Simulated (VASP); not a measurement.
A neutral N vacancy in TiN (rock salt) against the size of the supercell and its k-mesh, ions relaxed at a fixed lattice constant. The chemical potential of N still has to be added. Calculation: PBE GGA, VASP's PBE PAW potentials (set 64) (plane waves; VASP).

Cells with an even electron count and no magnetic element ran without spin.

| perfect cell and k-mesh | host energy (eV/atom) | E(vacancy cell) − E(host cell) (eV) |
|---|---|---|
| 16 atoms, 1×1×1 | -9.3721 | 7.34 |
| 16 atoms, 5×5×5 | -9.7260 | 10.92 |
| 54 atoms, 1×1×1 | -9.6464 | 9.07 |
| 54 atoms, 4×4×4 | -9.7254 | 10.77 |
| 64 atoms, 1×1×1 | -9.6562 | 8.45 |
| 64 atoms, 3×3×3 | -9.7153 | 10.38 |
| 128 atoms, 1×1×1 | -9.7025 | 8.93 |
| 128 atoms, 3×3×3 | -9.7257 | 10.68 |

The values span 3.58 eV, mostly because TiN is a metal and a single k-point samples it far too coarsely. The 64-atom cell at 3×3×3 isn't converged in k-points either: its host energy per atom lies above those of the other cells with a k-mesh, so its lower vacancy value shouldn't be read as an effect of cell size. The largest cell with a k-mesh is the most reliable.

Runs of the series that failed, ran out of time, didn't relax or are held back are left out.
